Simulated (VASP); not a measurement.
# GW on AlN, part 2 of 4

How does the gap of AlN change from the starting functional to GW? The cell is of the wurtzite type, one of the forms listed for this formula. The start is a cell from a database of measured crystal structures.

VASP 6.6.1, plane waves and PAW; the level of theory is named at each step.

So far, gap on the k-mesh (eV): step 2 (empty bands) 4.21.

The database entry behind the starting cell differs from later determinations by our own check (inner coordinate u about 0.002 short), so it need not match the best structure at ambient conditions.

**3. G0W0, ENCUTGW 100, bands in the sums 96**

This step: G0W0 on PBE; plane waves and PAW (Al_GW, N_GW) (VASP 6.6.1).

One pass of GW corrects the levels to first order, with G and W from the starting orbitals.

Contents of INCAR:

```
SYSTEM = AlN
PREC = Accurate
ENCUT = 450
ISMEAR = 0
SIGMA = 0.01
LREAL = .FALSE.
GGA = PE
NBANDS = 96
ALGO = EVGW0
NELMGW = 1
ENCUTGW = 100
NOMEGA = 48
PRECFOCK = Fast
NBANDSGW = 16
LWAVE = .FALSE.
LCHARG = .FALSE.
```

Contents of POSCAR:

```
AlN
1.0
    3.1130000000      0.0000000000      0.0000000000
   -1.5565000000      2.6959370820      0.0000000000
    0.0000000000      0.0000000000      4.9810000000
Al N
2 2
Direct
    0.3333333333      0.6666666667      0.0000000000
    0.6666666667      0.3333333333      0.5000000000
    0.3333333333      0.6666666667      0.3800000000
    0.6666666667      0.3333333333      0.8800000000
```

Contents of KPOINTS:

```
Automatic mesh
0
Gamma
6 6 4
0 0 0
```

The projector-augmented-wave data sets are Al_GW and N_GW (PBE family, release 64).

Command:

```sh
$ mpirun -np 8 vasp_std
```

Log:

```text
[banner, memory and clock lines left out]
running    8 mpi-ranks, on    1 nodes
 distrk:  each k-point on    8 cores,    1 groups
 distr:  one band on    1 cores,    8 groups

 POSCAR found type information on POSCAR AlN
 POSCAR found :  2 types and       4 ions
 [... a notice as in an earlier step ...]

|                                                                             |
|           W    W    AA    RRRRR   N    N  II  N    N   GGGG   !!!           |
|           W    W   A  A   R    R  NN   N  II  NN   N  G    G  !!!           |
|           W    W  A    A  R    R  N N  N  II  N N  N  G       !!!           |
|           W WW W  AAAAAA  RRRRR   N  N N  II  N  N N  G  GGG   !            |
|           WW  WW  A    A  R   R   N   NN  II  N   NN  G    G                |
|           W    W  A    A  R    R  N    N  II  N    N   GGGG   !!!           |
|                                                                             |
|     The default for ENCUTGWSOFT is different in this version of VASP.       |
|     please manually set ENCUTGWSOFT =100 in the INCAR file.                 |
|                                                                             |

 LDA part: xc-table for (Slater+PW92), standard interpolation
 found WAVECAR, reading the header
 POSCAR, INCAR and KPOINTS ok, starting setup
 FFT: planning ... GRIDC
 FFT: planning ... GRID_SOFT
 FFT: planning ... GRID
 reading WAVECAR
 the WAVECAR file was read successfully
 initial charge from wavefunction
 available memory per node:     63.47 GB, setting MAXMEM to     64994

 The Fermi energy was updated, please check that it is located mid-gap
 values below the HOMO (VB) or above the LUMO (CB) will cause erroneous energies
 E-fermi :   7.2138

 calculate exact exchange contribution
 the WAVEDER file was read successfully
energies w=
    0.000    0.000    0.792    0.000    1.580    0.000    2.363    0.000
    3.136    0.000    3.899    0.000    4.648    0.000    5.385    0.000
    6.108    0.000    6.817    0.000    7.514    0.000    8.199    0.000
    8.875    0.000    9.542    0.000   10.204    0.000   10.862    0.000
   11.519    0.000   12.177    0.000   12.839    0.000   13.509    0.000
   14.189    0.000   14.884    0.000   15.597    0.000   16.334    0.000
   17.098    0.000   17.896    0.000   18.736    0.000   19.624    0.000
   20.569    0.000   21.585    0.000   22.683    0.000   23.881    0.000
   25.199    0.000   26.662    0.000   28.305    0.000   30.170    0.000
   32.313    0.000   34.810    0.000   37.767    0.000   41.331    0.000
   45.719    0.000   51.263    0.000   58.488    0.000   68.296    0.000
   82.352    0.000  104.126    0.000  142.251    0.000  225.791    0.000
 responsefunction array rank=     120
 LDA part: xc-table for (Slater+PW92), standard interpolation

 min. memory requirement per mpi rank    135.8 MB, per node   1086.3 MB

 allocating   6 responsefunctions rank=   120
 shmem allocating  48 responsefunctions rank=   120
 response function shared by NCSHMEM nodes    1
 Doing            6  frequencies on each core in blocks of           48
NQ=   1    0.0000    0.0000    0.0000,
|.........|.........|.........|.........|.........|.........|.........|.........
 performed        267000 updates of chi_q(r,r)
 total number of BLAS operations         20.96 Gflops
NQ=   2    0.1667    0.0000    0.0000,
|.........|.........|.........|.........|.........|.........|.........|.........
 performed        746000 updates of chi_q(r,r)
 total number of BLAS operations         58.53 Gflops
NQ=   3    0.3333    0.0000    0.0000,
|.........|.........|.........|.........|.........|.........|.........|.........
 performed       1225000 updates of chi_q(r,r)
 total number of BLAS operations         95.35 Gflops
NQ=   4    0.5000    0.0000    0.0000,
|.........|.........|.........|.........|.........|.........|.........|.........
 performed       1593000 updates of chi_q(r,r)
 total number of BLAS operations        119.24 Gflops
NQ=   5    0.1667    0.1667    0.0000,
|.........|.........|.........|.........|.........|.........|.........|.........
 performed       2090000 updates of chi_q(r,r)
 total number of BLAS operations        156.70 Gflops
NQ=   6    0.3333    0.1667    0.0000,
|.........|.........|.........|.........|.........|.........|.........|.........
 performed       2661000 updates of chi_q(r,r)
 total number of BLAS operations        194.55 Gflops
NQ=   7    0.3333    0.3333    0.0000,
|.........|.........|.........|.........|.........|.........|.........|.........
 performed       2980000 updates of chi_q(r,r)
 total number of BLAS operations        215.26 Gflops
NQ=   8    0.0000    0.0000    0.2500,
|.........|.........|.........|.........|.........|.........|.........|.........
 performed       3268000 updates of chi_q(r,r)
 total number of BLAS operations        237.44 Gflops
NQ=   9    0.1667    0.0000    0.2500,
|.........|.........|.........|.........|.........|.........|.........|.........
 performed       3802000 updates of chi_q(r,r)
 total number of BLAS operations        280.20 Gflops
NQ=  10    0.3333    0.0000    0.2500,
|.........|.........|.........|.........|.........|.........|.........|.........
 performed       4336000 updates of chi_q(r,r)
 total number of BLAS operations        317.19 Gflops
NQ=  11    0.5000    0.0000    0.2500,
|.........|.........|.........|.........|.........|.........|.........|.........
 performed       4759000 updates of chi_q(r,r)
 total number of BLAS operations        344.66 Gflops
NQ=  12    0.1667    0.1667    0.2500,
|.........|.........|.........|.........|.........|.........|.........|.........
 performed       5330000 updates of chi_q(r,r)
 total number of BLAS operations        387.67 Gflops
NQ=  13    0.3333    0.1667    0.2500,
|.........|.........|.........|.........|.........|.........|.........|.........
 performed       5975000 updates of chi_q(r,r)
 total number of BLAS operations        432.31 Gflops
NQ=  14    0.3333    0.3333    0.2500,
|.........|.........|.........|.........|.........|.........|.........|.........
 performed       6325000 updates of chi_q(r,r)
 total number of BLAS operations        459.77 Gflops
NQ=  15    0.0000    0.0000    0.5000,
|.........|.........|.........|.........|.........|.........|.........|.........
 performed       6592000 updates of chi_q(r,r)
 total number of BLAS operations        488.54 Gflops
NQ=  16    0.1667    0.0000    0.5000,
|.........|.........|.........|.........|.........|.........|.........|.........
 performed       7071000 updates of chi_q(r,r)
 total number of BLAS operations        526.88 Gflops
NQ=  17    0.3333    0.0000    0.5000,
|.........|.........|.........|.........|.........|.........|.........|.........
 performed       7550000 updates of chi_q(r,r)
 total number of BLAS operations        559.33 Gflops
NQ=  18    0.5000    0.0000    0.5000,
|.........|.........|.........|.........|.........|.........|.........|.........
 performed       7918000 updates of chi_q(r,r)
 total number of BLAS operations        584.29 Gflops
NQ=  19    0.1667    0.1667    0.5000,
|.........|.........|.........|.........|.........|.........|.........|.........
 performed       8415000 updates of chi_q(r,r)
 total number of BLAS operations        622.52 Gflops
NQ=  20    0.3333    0.1667    0.5000,
|.........|.........|.........|.........|.........|.........|.........|.........
 performed       8986000 updates of chi_q(r,r)
 total number of BLAS operations        662.91 Gflops
NQ=  21    0.3333    0.3333    0.5000,
|.........|.........|.........|.........|.........|.........|.........|.........
 performed       9305000 updates of chi_q(r,r)
 total number of BLAS operations        683.62 Gflops
 resolving degeneracies of screened two electron integrals

 calculate QP shifts <psi_nk| G(iteration)W_0 |psi_nk>: iteration 1
 entering main loop
```

It took 83 s on 8 MPI ranks of Intel Xeon Platinum 8259CL at 2.50GHz (Skylake/Cascade Lake), shared host; peak memory 1.6 GiB; 11 min of CPU time.

From OUTCAR (step 3):

```text
 Found     21 irreducible k-points:

   k-points           NKPTS =     21   k-points in BZ     NKDIM =    144   number of bands    NBANDS=     96

   NELECT =      16.0000    total number of electrons

 E-fermi :   7.2138

 QP shifts <psi_nk| G(iteration)W_0 |psi_nk>: iteration 1
 for sc-GW calculations column KS-energies equals QP-energies in previous step
 and V_xc(KS)=  KS-energies - (<T + V_ion + V_H > + <T+V_H+V_ion>^1  + <V_x>^1)
 k-point   1 :       0.0000    0.0000    0.0000
  band No.  KS-energies  QP-energies   sigma(KS)   V_xc(KS)     V^pw_x(r,r')   Z            occupation Imag(sigma)
    ...
      5       4.2707       3.5291     -17.2563     -16.3022     -20.5936       0.7773       2.0000       0.0905
      6       4.9259       4.2869     -17.5862     -16.7692     -20.7878       0.7822       2.0000       0.0842
      7       4.9259       4.2869     -17.5862     -16.7692     -20.7878       0.7822       2.0000       0.0842
      8       5.1065       4.5117     -17.6387     -16.8772     -20.8052       0.7811       2.0000       0.0831
      9       9.3212      10.1939     -11.4284     -12.4994      -7.8535       0.8148       0.0000      -0.0737
     10      11.7651      12.7117      -9.8089     -10.9646      -5.7028       0.8191       0.0000      -0.0852
     11      15.7169      17.0424     -12.1984     -13.9501      -7.1037       0.7567       0.0000      -0.1708
     12      16.2654      17.2402      -8.6797      -9.8925      -3.9408       0.8037       0.0000      -0.1292
    ...

 k-point   2 :       0.1667    0.0000    0.0000
  band No.  KS-energies  QP-energies   sigma(KS)   V_xc(KS)     V^pw_x(r,r')   Z            occupation Imag(sigma)
    ...
      5       3.6355       2.8433     -16.6591     -15.6378     -19.9184       0.7756       2.0000       0.0946
      6       3.8801       3.0735     -16.9423     -15.9009     -20.3163       0.7746       2.0000       0.0943
      7       4.8453       4.1951     -17.5761     -16.7435     -20.8044       0.7808       2.0000       0.0850
      8       4.9341       4.3090     -17.5339     -16.7327     -20.7338       0.7803       2.0000       0.0845
      9      10.6011      11.5978     -12.0082     -13.2456      -8.3619       0.8054       0.0000      -0.0786
     10      12.8265      13.8546     -10.0710     -11.3366      -5.8419       0.8123       0.0000      -0.0927
     11      14.2956      15.3333     -10.3457     -11.6622      -5.6993       0.7883       0.0000      -0.1286
     12      14.8925      15.8985      -9.5790     -10.8377      -4.9464       0.7992       0.0000      -0.1205
    ...

 k-point   3 :       0.3333    0.0000    0.0000
  band No.  KS-energies  QP-energies   sigma(KS)   V_xc(KS)     V^pw_x(r,r')   Z            occupation Imag(sigma)
    ...
      5       1.8130       0.8052     -15.8367     -14.5138     -19.5107       0.7618       2.0000       0.1269
      6       3.2891       2.3941     -16.5856     -15.4260     -20.0484       0.7719       2.0000       0.1014
      7       4.2381       3.4998     -16.9123     -15.9626     -20.1572       0.7775       2.0000       0.0898
      8       4.5872       3.8926     -17.4253     -16.5338     -20.6991       0.7791       2.0000       0.0871
      9      11.3511      12.1917      -9.7349     -10.7666      -5.7248       0.8147       0.0000      -0.0872
     10      11.8228      12.6316      -9.3945     -10.3899      -5.2641       0.8125       0.0000      -0.0932
     11      13.0744      14.1570     -10.7989     -12.1455      -6.5343       0.8040       0.0000      -0.0999
     12      15.4402      16.6996     -11.0563     -12.6639      -6.3047       0.7834       0.0000      -0.1333
    ...

[... 8 parts as in an earlier step ...]

[... 5 further parts left out ...]
```

This step gave:

```yaml
quasiparticle_gap_on_the_mesh: 5.682 eV
smallest_direct_quasiparticle_gap_on_the_mesh: 5.682 eV
gap_of_the_starting_orbitals_on_the_mesh: 4.215 eV
```

GW takes the gap from 4.215 to 5.682 eV. The value holds for 96 bands, ENCUTGW = 100 eV and this mesh, and isn't shown to be converged in them.

**4. Empty bands**

This step: PBE; plane waves and PAW (Al_GW, N_GW) (VASP 6.6.1).

The empty bands are made again, for the run that follows.

Contents of INCAR:

```
SYSTEM = AlN
PREC = Accurate
ENCUT = 450
ISMEAR = 0
SIGMA = 0.01
LREAL = .FALSE.
GGA = PE
NBANDS = 160
ALGO = Exact
NELM = 1
LWAVE = .TRUE.
LCHARG = .FALSE.
LOPTICS = .TRUE.
NEDOS = 1000
CSHIFT = 0.1
```

POSCAR is that of step 3.

KPOINTS is that of step 3.

Command:

```sh
$ mpirun -np 8 vasp_std
```

Log:

```text
[banner, memory and clock lines left out]
running    8 mpi-ranks, on    1 nodes
[...]
[... a notice as in an earlier step ...]

 LDA part: xc-table for (Slater+PW92), standard interpolation
 found WAVECAR, reading the header
  number of bands has changed, file:    14 present:   160
  trying to continue reading WAVECAR, but it might fail
 POSCAR, INCAR and KPOINTS ok, starting setup
[...]
reading WAVECAR
 random initialization beyond band           14
 the WAVECAR file was read successfully
 initial charge from wavefunction
 entering main loop
       N       E                     dE             d eps       ncg     rms          rms(c)
DIA:   1    -0.298151566432E+02   -0.29815E+02    0.00000E+00     0   0.000E+00
   1 F= -.29815157E+02 E0= -.29815157E+02  d E =-.734488E-64
 writing wavefunctions
 optical routines
 imaginary and real dielectric function
 recalculating local potential from charge density
 direction            1
 direction            2
 direction            3
```

Elapsed: 8.6 s, on 8 MPI ranks; peak memory 1.4 GiB.

From OUTCAR (step 4):

```text
  Total        0.2017437      0.2017437      0.6155209     -0.0000000      0.0000000      0.0000000
  in kB        7.7322377      7.7322377     23.5910875     -0.0000000      0.0000000      0.0000000
  external PRESSURE =      13.0185210 kB  Pullay stress =       0.0000000 kB

 POSITION                                       TOTAL-FORCE (eV/Angst)
 -----------------------------------------------------------------------------------
     -0.00000      1.79729      0.00000        -0.000000     -0.000000     -0.129586
      1.55650      0.89865      2.49050        -0.000000      0.000000     -0.129586
     -0.00000      1.79729      1.89278         0.000000      0.000000      0.129586
      1.55650      0.89865      4.38328        -0.000000      0.000000      0.129586
 -----------------------------------------------------------------------------------
    total drift:                               -0.000000      0.000000     -0.000204

  FREE ENERGIE OF THE ION-ELECTRON SYSTEM (eV)
  ---------------------------------------------------
  free  energy   TOTEN  =       -29.8151566432 eV

  energy  without entropy=      -29.8151566432  energy(sigma->0) =      -29.81515664

[... 1 part as in an earlier step ...]

[... 2 further parts left out ...]
[key lines of the parts left out:]
E-fermi :   5.2238
```

WAVECAR now holds 160 bands for 16 electrons.

**5. G0W0, ENCUTGW 140, bands in the sums 160**

This step: G0W0 on PBE; plane waves and PAW (Al_GW, N_GW) (VASP 6.6.1).

ENCUTGW rises to 140 eV and the bands with it, to about the number of plane waves under that cutoff.

Contents of INCAR:

```
SYSTEM = AlN
PREC = Accurate
ENCUT = 450
ISMEAR = 0
SIGMA = 0.01
LREAL = .FALSE.
GGA = PE
NBANDS = 160
ALGO = EVGW0
NELMGW = 1
ENCUTGW = 140
NOMEGA = 48
PRECFOCK = Fast
NBANDSGW = 16
LWAVE = .FALSE.
LCHARG = .FALSE.
```

POSCAR is that of step 4.

KPOINTS is that of step 4.

Command:

```sh
$ mpirun -np 8 vasp_std
```

Log:

```text
[banner, memory and clock lines left out]
running    8 mpi-ranks, on    1 nodes
[...]
[... a notice as in an earlier step ...]

|                                                                             |
|           W    W    AA    RRRRR   N    N  II  N    N   GGGG   !!!           |
|           W    W   A  A   R    R  NN   N  II  NN   N  G    G  !!!           |
|           W    W  A    A  R    R  N N  N  II  N N  N  G       !!!           |
|           W WW W  AAAAAA  RRRRR   N  N N  II  N  N N  G  GGG   !            |
|           WW  WW  A    A  R   R   N   NN  II  N   NN  G    G                |
|           W    W  A    A  R    R  N    N  II  N    N   GGGG   !!!           |
|                                                                             |
|     The default for ENCUTGWSOFT is different in this version of VASP.       |
|     please manually set ENCUTGWSOFT =140 in the INCAR file.                 |
|                                                                             |

[...]
total number of BLAS operations       2325.77 Gflops
NQ=  17    0.3333    0.0000    0.5000,
|.........|.........|.........|.........|.........|.........|.........|.........
 performed      12796000 updates of chi_q(r,r)
 total number of BLAS operations       2491.86 Gflops
NQ=  18    0.5000    0.0000    0.5000,
|.........|.........|.........|.........|.........|.........|.........|.........
 performed      13422000 updates of chi_q(r,r)
 total number of BLAS operations       2613.87 Gflops
NQ=  19    0.1667    0.1667    0.5000,
|.........|.........|.........|.........|.........|.........|.........|.........
 performed      14263000 updates of chi_q(r,r)
 total number of BLAS operations       2786.26 Gflops
NQ=  20    0.3333    0.1667    0.5000,
|.........|.........|.........|.........|.........|.........|.........|.........
 performed      15227000 updates of chi_q(r,r)
 total number of BLAS operations       2988.78 Gflops
NQ=  21    0.3333    0.3333    0.5000,
|.........|.........|.........|.........|.........|.........|.........|.........
 performed      15771000 updates of chi_q(r,r)
 total number of BLAS operations       3103.15 Gflops
 resolving degeneracies of screened two electron integrals

 calculate QP shifts <psi_nk| G(iteration)W_0 |psi_nk>: iteration 1
 entering main loop
[key lines of the parts left out:]
E-fermi :   7.2138
```

Wall time 2.3 min (8 MPI ranks); peak memory 1.9 GiB.

Parts of OUTCAR (step 5):

```text
 QP shifts <psi_nk| G(iteration)W_0 |psi_nk>: iteration 1
 for sc-GW calculations column KS-energies equals QP-energies in previous step
 and V_xc(KS)=  KS-energies - (<T + V_ion + V_H > + <T+V_H+V_ion>^1  + <V_x>^1)
 k-point   1 :       0.0000    0.0000    0.0000
  band No.  KS-energies  QP-energies   sigma(KS)   V_xc(KS)     V^pw_x(r,r')   Z            occupation Imag(sigma)
    ...
      5       4.2707       3.3256     -17.5218     -16.3022     -20.5936       0.7748       2.0000       0.0947
      6       4.9259       4.0719     -17.8647     -16.7692     -20.7878       0.7796       2.0000       0.0890
      7       4.9259       4.0719     -17.8647     -16.7692     -20.7878       0.7796       2.0000       0.0890
      8       5.1065       4.2937     -17.9216     -16.8772     -20.8052       0.7782       2.0000       0.0882
      9       9.3212      10.0948     -11.5477     -12.4994      -7.8535       0.8128       0.0000      -0.0699
     10      11.7651      12.6193      -9.9205     -10.9646      -5.7028       0.8181       0.0000      -0.0833
     11      15.7169      16.8738     -12.4184     -13.9501      -7.1037       0.7553       0.0000      -0.1637
     12      16.2654      17.1410      -8.8029      -9.8925      -3.9408       0.8036       0.0000      -0.1280
    ...

[... 1 part as in an earlier step ...]

[... 2 further parts left out ...]
[key lines of the parts left out:]
E-fermi :   7.2138
```

The gap is now 5.801 eV, +119 meV against the GW run before.

(Part 2 of 4 ends here.)

[Lines on the potential files, build, host, timing and source positions are cut from VASP's logs without a mark.]

[Logs are printed without paths, hosts, clocks, repeated set-up lines and the standing remarks that a program may print on its own settings, such as how far it seeks lower states.]

[Hosts, paths, dates, database ids (printed as entryN), source tags and the programs' standing remarks are cut or masked in the printed files.]

[Pressures printed for these runs are not shown converged in the cutoff: they can be off by several GPa and have the wrong sign.]

[In band tables of VASP the shares of atoms and orbitals are scaled to a sum of 1 inside the atoms' spheres.]
